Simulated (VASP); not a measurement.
These are r2SCAN meta-GGA, VASP's PBE PAW potentials (set 64) (plane waves; VASP) values and carry that method's errors. Each cell was relaxed at this level, without spin-orbit coupling.

Q: Which of these comes out without a gap?
A. RuO2, P4_2/mnm (136)
B. GeO2, P4_2/mnm (136)
C. CsI, Pm-3m (221)
D. BaO, Fm-3m (225)

A: A, RuO2, P4_2/mnm (136). The others have gaps of 2.39 eV (BaO, Fm-3m (225)), 4.49 eV (CsI, Pm-3m (221)), 2.40 eV (GeO2, P4_2/mnm (136)).
